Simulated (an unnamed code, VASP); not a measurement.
# KW in two plane-wave programs

Aim: how closely do two programs agree when they are given the same cell, functional and k mesh? The cell is generated by rule, not measured, and may not be a known phase. The cell is taken from a series of runs on this material, whose earlier steps may have relaxed, scaled, displaced or heated it; both programs get it as it stands.

Main program and level: unnamed code; plane waves, with VASP 6.6.1 beside it; PBEsol.

The structure was built from a prototype and need not be the compound's stable phase.

## Step 1: Starting point

It takes space group Pm-3m (No. 221, cubic). Conventional cell: a = 4.369 Å, b = 4.369 Å, c = 4.369 Å, α = 90.00°, β = 90.00°, γ = 90.00°. K has 8 W at 3.78 Å nearest. W has 8 K at 3.78 Å nearest. Farther neighbours are not listed.

## Step 2: unnamed code: single point, PBEsol

The unnamed code runs on its default PAW (the set named soft_2) files.

A single point takes one fixed geometry, so differences don't come from the geometry; what else differs is listed under the comparison.

Contents of input.yaml:

```yaml
crystal:
  lattice:
    - [4.3692414, 0.0, 0.0]
    - [0.0, 4.3692414, 0.0]
    - [0.0, 0.0, 4.3692414]
  atoms:
    - { symbol: K, position: [0.0, 0.0, 0.0] }
    - { symbol: W, position: [0.5, 0.5, 0.5] }
kpoints:
  mp_grid: { grid: [4, 4, 4] }
hamiltonian:
  xc: pbesol
scf:
  occupations: { method: gaussian, width: 0.1 }
output:
  forces: true
  stress: true
  eigenvalues: true
```

Command:

```sh
> dft run input.yaml --threads 2 --pin off --max-ram 5120MiB --backend cpu --events-out ev --progress --plain --runs-dir out
```

Numbers of over 12 decimals in the logs are rounded to 6 here.

What it wrote:

```text
Engine: dft, aarch64-unknown-linux-gnu
Pseudopotentials: kind: paw
Pseudopotential: K, paw, valence charge 9, recommended cutoff 420 eV (normal), K.paw
Pseudopotential: W, paw, valence charge 14, recommended cutoff 420 eV (normal), W.paw
Functional definition: PBEsol
  exchange = pbesol_x
  correlation = pbesol_c
Crystal: 2 atoms, lattice volume = 83.410 Å³
Basis set: ecut = 420 eV, 1647 PW (Γ), exchange–correlation on 60×60×60 points (8 copies of the dense FFT grid, shifted against one another)
Bands: 16, of which v1, the nominal top of the filled ones, is band 12 counted from 1 (11 counted from 0)
Symmetry: 48 space group operations
Space group: Pm-3m (ITA 221), of the structure as read, at distance tolerance 4.4e-5 Å
k-points: 10 of 64
Non-local potential: K, projectors of the file, l = 0: 3, l = 1: 2, l = 2: 2
Non-local potential: W, projectors of the file, l = 0: 3, l = 1: 2, l = 2: 2, l = 3: 1
PAW form: soft (Blöchl's): semilocal exchange-correlation on the pseudo side does not see the compensation charge
PAW frozen core: K, regenerated for the run's functional, and the local potential with it (the file was generated under x = pbe(κ = 0.804, μ = 0.219515), c = pbe(β = 0.066725))
PAW frozen core: W, regenerated for the run's functional, and the local potential with it (the file was generated under x = pbe(κ = 0.804, μ = 0.219515), c = pbe(β = 0.066725))
PAW one-centre angular grid: K, 110 points (default); XC on 64 Gauss nodes
PAW one-centre angular grid: W, 590 points (default); XC on 64 Gauss nodes
Initial density: superposition of atomic densities (neutral atoms: chi_scale 0, normalization atom), corrected by the library's trained network
Initial wavefunctions: pseudopotential atomic-orbital guess
Functional: x = pbesol(κ = 0.804, μ = 0.123457), c = pbesol(β = 0.046)
SCF iter   1: F=—  HF=-11764.537405 eV  |F-HF|=—  |Δ(HF+E_count)|=         —  Δρ=4.25e-3  dr2=2.96e-2  ethr=1.77e-3  ⟨swp⟩=5.7  Hψ=840  notcnv=0
preconditioner: auto → Kerker (q_TF=auto, 2.201 Å⁻¹)  [metal: Δε(μ)=0.022 eV  Ē_g=7.983 eV  σ=0.100 eV  W_gap=0.12  n_scr=18 (ndim 8)  ℏωp=14.7 eV  f_vac=0.000  D(μ)=12.02/eV (n_scr^D=178)]
SCF iter   2: F=—  HF=-11764.533715 eV  |F-HF|=—  |Δ(HF+E_count)|=   3.69e-3  Δρ=2.16e-3  dr2=9.18e-3  ethr=1.29e-4  ⟨swp⟩=1.0  Hψ=240  notcnv=0
SCF iter   3: F=—  HF=-11764.531985 eV  |F-HF|=—  |Δ(HF+E_count)|=   1.73e-3  Δρ=4.08e-4  dr2=5.13e-4  ethr=3.99e-5  ⟨swp⟩=2.1  Hψ=189  notcnv=0
SCF iter   4: F=—  HF=-11764.531816 eV  |F-HF|=—  |Δ(HF+E_count)|=   1.69e-4  Δρ=1.59e-4  dr2=2.59e-5  ethr=2.23e-6  ⟨swp⟩=2.0  Hψ=187  notcnv=0
SCF iter   5: F=—  HF=-11764.531804 eV  |F-HF|=—  |Δ(HF+E_count)|=   1.26e-5  Δρ=3.21e-5  dr2=1.32e-6  ethr=1.13e-7  ⟨swp⟩=1.9  Hψ=197  notcnv=0
SCF iter   6: F=-11764.531804 eV  HF=-11764.531804 eV  |F-HF|=5.32e-9  |Δ(HF+E_count)|=   8.23e-8  Δρ=4.93e-6  dr2=1.87e-8  ethr=4.35e-10  ⟨swp⟩=3.5  Hψ=704  notcnv=0
SCF 1 converged in 6 iterations: F = -11764.531804 eV  dr2 = 1.87e-8
  greatest PAW one-centre occupation: 1.000 electrons in one spin orbital (limit 2), on the W atom at site 1 (counted from 0), in its partial waves of l = 0
SCF converged after 6 iterations
Free energy (F): -11764.531804 eV
Harris-Foulkes:  -11764.531804 eV  (|F-HF|=5.32e-9)
Internal energy: -11764.474055 eV  (E = F + TS)
E sigma→0 (E₀):  -11764.502929 eV
Entropy (-TS):   -0.057749 eV (-28.874 meV/atom)
Fermi energy:    4.532133 eV
--- Per-component energies (eV) ---
  E_band       = -419.322048
  E_kinetic    = 690.060862
  E_local      = -1939.366008  (includes V_loc(G=0)·N_el)
  E_nonlocal   = 22.877151
  E_hartree    = 676.260134
  E_xc         = -388.020254
  E_vxc        = -388.426290  (∫ρ·V_xc dr)
  E_paw        = -9198.515172  (= ΣΔE_a)
  E_vpaw       = -156.990258  (= ΣTr[D̂ρ^β])
  E_aug_tail   = -0.000066  (compensation charges beyond the density's cutoff)
  E_ewald      = -1628.100379
  E_core_change = 0.329677  (= ΣΔE_core)
  E_smearing   = -0.057749  (= −TS)
  E_closure    = 0.000000  (closes the sum)
  Σ components = -11764.531804   (vs F -11764.531804, Δ=0.00e0)
--- Forces (eV/Å), atoms counted from 1 ---
  atom   1  K     -0.00000000     0.00000000    -0.00000000
  atom   2  W      0.00000000     0.00000000     0.00000000
  max |Σ_I F_I| component: 8.87e-30 eV/Å
--- Stress (GPa, compression-positive) ---
       -6.864629       0.000000       0.000000
        0.000000      -6.864629       0.000000
        0.000000       0.000000      -6.864629
  P = ⅓ Tr σ = -6.8646 GPa (-68.646 kbar)
--- Band table (eV; the first three rows and the last of 10) ---
  k-point 0: bands = [... 8 lower, 0.9600, 3.8996, 3.8996, 4.9430, 4.9430, 4.9430, 9.8105, 9.8105]
  k-point 1: bands = [... 8 lower, 1.4985, 4.0055, 4.1238, 4.7999, 4.7999, 4.9795, 7.1724, 9.6447]
  k-point 2: bands = [... 8 lower, 2.3161, 4.1204, 4.4607, 4.6685, 4.6685, 5.0168, 5.3298, 9.4048]
  k-point 9: bands = [... 8 lower, 4.1764, 4.1764, 4.1764, 5.2643, 5.4017, 5.4017, 6.3775, 6.3775]
```

It took 0.6 s on 2 threads of Arm Neoverse V2, shared host; peak memory 0.29 GiB.

The run ends at a pressure of -6.86 GPa.

## Step 3: VASP: single point, PBEsol

The same cell, functional, mesh and smearing now go to VASP, with its own data sets.

Lines of VASP's logs that name or quote its potential files are left out.

Contents of INCAR:

```
ALGO = Fast ; EDIFF = 1E-6
ENCUT = 520 ; GGA = PS
ISIF = 2 ; ISMEAR = 0
LASPH = True ; LCHARG = False
LREAL = False ; LWAVE = False
NBANDS = 18 ; NELM = 80
PREC = Accurate ; SIGMA = 0.1
```

Contents of POSCAR:

```
KW
1.0
    4.3692414000      0.0000000000      0.0000000000
    0.0000000000      4.3692414000      0.0000000000
    0.0000000000      0.0000000000      4.3692414000
K W
1 1
Direct
    0.0000000000      0.0000000000      0.0000000000
    0.5000000000      0.5000000000      0.5000000000
```

Contents of KPOINTS:

```
k-points
0
Gamma
  4 4 4
```

Potentials, in the order of the species: K_sv and W_sv (PBE family, release 64).

Command:

```sh
> mpirun -np 1 vasp_std > vasp.out
```

What it wrote:

```text
[banner, memory and clock lines left out]
POSCAR found type information on POSCAR K W
 POSCAR found :  2 types and       2 ions
|                                                                             |
|                                                                             |
|     You enforced a specific xc type in the INCAR file but a different       |
|     [... a line on the potential file left out ...]
|     I HOPE YOU KNOW WHAT YOU ARE DOING!                                     |
|                                                                             |

 LDA part: xc-table for (Slater+PW92), standard interpolation
 POSCAR, INCAR and KPOINTS ok, starting setup
 FFT: planning ... GRIDC
 FFT: planning ... GRID_SOFT
 FFT: planning ... GRID
 WAVECAR not read
 entering main loop
N       E                     dE             d eps       ncg     rms          rms(c)
DAV:   1     0.164235107014E+03    0.16424E+03   -0.12884E+04   400   0.117E+03
DAV:   2    -0.168015474901E+01   -0.16592E+03   -0.16406E+03   444   0.332E+02
DAV:   3    -0.751471874806E+01   -0.58346E+01   -0.56326E+01   466   0.546E+01
DAV:   4    -0.775014074756E+01   -0.23542E+00   -0.23501E+00   552   0.857E+00
DAV:   5    -0.775290275091E+01   -0.27620E-02   -0.27610E-02   462   0.818E-01    0.760E+00
RMM:   6    -0.691315028740E+01    0.83975E+00   -0.33492E+00   379   0.808E+00    0.196E+00
RMM:   7    -0.689376291008E+01    0.19387E-01   -0.22005E-01   435   0.197E+00    0.118E+00
RMM:   8    -0.689170306335E+01    0.20598E-02   -0.39733E-02   429   0.112E+00    0.399E-01
RMM:   9    -0.689034776876E+01    0.13553E-02   -0.22583E-02   447   0.687E-01    0.116E-01
RMM:  10    -0.689056039507E+01   -0.21263E-03   -0.42821E-03   475   0.325E-01    0.373E-02
RMM:  11    -0.689082303379E+01   -0.26264E-03   -0.28030E-03   571   0.186E-01    0.271E-02
RMM:  12    -0.689090396318E+01   -0.80929E-04   -0.97777E-04   528   0.104E-01    0.139E-02
RMM:  13    -0.689101606349E+01   -0.11210E-03   -0.12067E-03   494   0.768E-02    0.660E-03
RMM:  14    -0.689107537586E+01   -0.59312E-04   -0.66567E-04   416   0.608E-02    0.768E-03
[...]
RMM:  43    -0.689155018521E+01   -0.18210E-05   -0.21246E-05   160   0.947E-03    0.692E-03
RMM:  44    -0.689155173582E+01   -0.15506E-05   -0.18074E-05   125   0.874E-03    0.491E-03
RMM:  45    -0.689155319237E+01   -0.14566E-05   -0.17167E-05   165   0.853E-03    0.590E-03
RMM:  46    -0.689155445535E+01   -0.12630E-05   -0.14726E-05   118   0.805E-03    0.398E-03
RMM:  47    -0.689155561374E+01   -0.11584E-05   -0.13708E-05   148   0.780E-03    0.471E-03
RMM:  48    -0.689155665242E+01   -0.10387E-05   -0.12185E-05   124   0.744E-03    0.296E-03
RMM:  49    -0.689155759770E+01   -0.94527E-06   -0.11188E-05   162   0.715E-03    0.353E-03
RMM:  50    -0.689155840326E+01   -0.80557E-06   -0.95018E-06   109   0.668E-03
   1 F= -.68915584E+01 E0= -.68626494E+01  d E =-.578180E-01
[... lines that VASP prints between these steps are left out, but for these:]
WARNING in EDDRMM: call to ZHEGV failed, returncode =   6  3      9
```

OUTCAR, selected parts (step 3):

```text
 ion  position               nearest neighbor table
   1  0.000  0.000  0.000-
   2  0.500  0.500  0.500-

----------------------------------------------------------------------------------------

  volume of cell :      83.4100

  direct lattice vectors                    reciprocal lattice vectors
     4.369241400  0.000000000  0.000000000     0.228872683  0.000000000  0.000000000
     0.000000000  4.369241400  0.000000000     0.000000000  0.228872683  0.000000000
     0.000000000  0.000000000  4.369241400     0.000000000  0.000000000  0.228872683

 Following reciprocal coordinates:
            Coordinates               Weight
  0.000000  0.000000  0.000000      1.000000
  0.250000  0.000000  0.000000      6.000000
  0.500000  0.000000  0.000000      3.000000
  0.250000  0.250000  0.000000     12.000000
  0.500000  0.250000  0.000000     12.000000
  0.500000  0.500000  0.000000      3.000000
  0.250000  0.250000  0.250000      8.000000
  0.500000  0.250000  0.250000     12.000000
  0.500000  0.500000  0.250000      6.000000
  0.500000  0.500000  0.500000      1.000000
   k-points           NKPTS =     10   k-points in BZ     NKDIM =     10   number of bands    NBANDS=     18
   number of dos      NEDOS =    301   number of ions     NIONS =      2
   total plane-waves  NPLWV =  32768
   dimension x,y,z NGX =    32 NGY =   32 NGZ =   32
   dimension x,y,z NGXF=    64 NGYF=   64 NGZF=   64
   ions per type =               1   1
   NGX,Y,Z   is equivalent  to a cutoff of  12.18, 12.18, 12.18 a.u.
   NGXF,Y,Z  is equivalent  to a cutoff of  24.35, 24.35, 24.35 a.u.
 SYSTEM =  unknown system
   PREC   = accura    normal or accurate (medium, high low for compatibility)
   ISTART =      0    job   : 0-new  1-cont  2-samecut
   ICHARG =      2    charge: 1-file 2-atom 10-const
   ISPIN  =      1    spin polarized calculation?
   LNONCOLLINEAR =      F non collinear calculations
   LSORBIT =      F    spin-orbit coupling
   LASPH  =      T    aspherical Exc in radial PAW
   ENCUT  =  520.0 eV  38.22 Ry    6.18 a.u.   8.12  8.12  8.12*2*pi/ulx,y,z
[...]
energy-cutoff  :      520.00
  volume of cell :       83.41
 maximum number of plane-waves:      2272
   NGX = 17   NGY = 17   NGZ = 17

 number of electron      23.0000009 magnetization

 Free energy of the ion-electron system (eV)
  ---------------------------------------------------
  PAW double counting   =      2037.05589103    -2013.17262891
  entropy T*S    EENTRO =        -0.05781801
  ext. energy  EPLUGINS =         0.00000000
  ---------------------------------------------------
  free energy    TOTEN  =        -6.89155840 eV

  energy without entropy =       -6.83374039  energy(sigma->0) =       -6.86264940

 E-fermi :   0.7395

 val. band max:        0.6974543826   @ k =   0.5000   0.2500   0.2500
 cond. band min:       0.7592708322   @ k =   0.5000   0.2500   0.2500
 fundamental gap:      0.0618164496
 Fermi energy:         0.7394790540

 k-point     1 :       0.0000    0.0000    0.0000
  band No.  band energies     occupation
      1     -73.5654      2.00000
      2     -37.6746      2.00000
      3     -37.6746      2.00000
      4     -37.6746      2.00000
      5     -29.0297      2.00000
      6     -12.5734      2.00000
      7     -12.5734      2.00000
      8     -12.5734      2.00000
      9      -2.8363      2.00000
     10       0.1080      2.00000
     11       0.1080      2.00000
     12       1.1497      0.00000
     13       1.1497      0.00000
     14       1.1497      0.00000
     15       6.0232      0.00000
     16       6.0232      0.00000
     17       6.0367      0.00000
     18       6.2649      0.00000

 k-point     2 :       0.2500    0.0000    0.0000
  band No.  band energies     occupation
      1     -73.5654      2.00000
      2     -37.6763      2.00000
      3     -37.6745      2.00000
      4     -37.6745      2.00000
      5     -29.0276      2.00000
      6     -12.6232      2.00000
      7     -12.5701      2.00000
      8     -12.5701      2.00000
      9      -2.2978      2.00000
     10       0.2138      2.00000
     11       0.3318      2.00000
     12       1.0068      0.00016
     13       1.0068      0.00016
     14       1.1862      0.00000
     15       3.3787      0.00000
     16       5.8544      0.00000
     17       5.8544      0.00000
     18       5.9406      0.00000

 k-point     3 :       0.5000    0.0000    0.0000
  band No.  band energies     occupation
      1     -73.5654      2.00000
      2     -37.6779      2.00000
      3     -37.6744      2.00000
      4     -37.6744      2.00000
      5     -29.0255      2.00000
      6     -12.6720      2.00000
      7     -12.5667      2.00000
      8     -12.5667      2.00000
      9      -1.4800      2.00000
     10       0.3286      2.00000
     11       0.6676      1.69070
     12       0.8757      0.05410
     13       0.8757      0.05410
     14       1.2236      0.00000
     15       1.5356      0.00000
     16       5.6124      0.00000
     17       5.6675      0.00000
     18       5.6675      0.00000

------------------------ aborting loop because EDIFF is reached ----------------------------------------

  FORCE on cell =-STRESS in cart. coord.  units (eV):
  Direction    XX          YY          ZZ          XY          YZ          ZX
  --------------------------------------------------------------------------------------
  augment    73.61878    73.61878    73.61878    -0.00000     0.00000     0.00000
  -------------------------------------------------------------------------------------
  Total       -3.5730519     -3.5730519     -3.5730519      0.0000000      0.0000000     -0.0000000
  in kB      -68.6328114    -68.6328114    -68.6328114      0.0000000      0.0000000     -0.0000000
  external PRESSURE =     -68.6328114 kB  Pullay stress =       0.0000000 kB

 VOLUME and BASIS-vectors are now :
 -----------------------------------------------------------------------------
  energy-cutoff  :      520.00
  volume of cell :       83.41
      direct lattice vectors                 reciprocal lattice vectors
     4.369241400  0.000000000  0.000000000     0.228872683  0.000000000  0.000000000
     0.000000000  4.369241400  0.000000000     0.000000000  0.228872683  0.000000000
     0.000000000  0.000000000  4.369241400     0.000000000  0.000000000  0.228872683

 POSITION                                       TOTAL-FORCE (eV/Angst)
 -----------------------------------------------------------------------------------
      0.00000      0.00000      0.00000         0.000000      0.000000      0.000000
      2.18462      2.18462      2.18462         0.000000      0.000000      0.000000
 -----------------------------------------------------------------------------------
    total drift:                                0.000000      0.000000     -0.000000

  FREE ENERGIE OF THE ION-ELECTRON SYSTEM (eV)
  ---------------------------------------------------
  free  energy   TOTEN  =        -6.8915584033 eV

  energy  without entropy=       -6.8337403903  energy(sigma->0) =       -6.86264940

[... 7 further parts left out ...]
```

The run ends at a pressure of -6.86 GPa.

## Step 4: Comparison

Known differences besides the potentials themselves: the cutoff is 420 eV in the unnamed code and 520 eV in VASP; the unnamed code makes its cores anew for this functional, VASP keeps those of its PBE data sets. Total energies have different zeros and are not compared.

Compared:

```tsv
quantity	unnamed code	VASP	difference
pressure (GPa)	-6.86	-6.86	0.00
```

## Step 5: Outcome

```
difference in pressure (single point, PBEsol) : -0.0014 GPa
```

In words: The difference in pressure is -0.0014 GPa (single point, PBEsol), within the 1 GPa picked in this series as the mark of a large difference. Such differences can come from data sets, numerical settings and the points named under the comparisons, not from the functional's error against experiment.

[Lines on the potential files, build, host, timing and source positions are cut from VASP's logs without a mark.]

[Logs are printed without paths, hosts, clocks, repeated set-up lines and the standing remarks that a program may print on its own settings, such as how far it seeks lower states.]

[Hosts, paths, dates, database ids (printed as entryN), source tags and the programs' standing remarks are cut or masked in the printed files.]

[VASP runs that did not converge can be left out without a line of their own.]
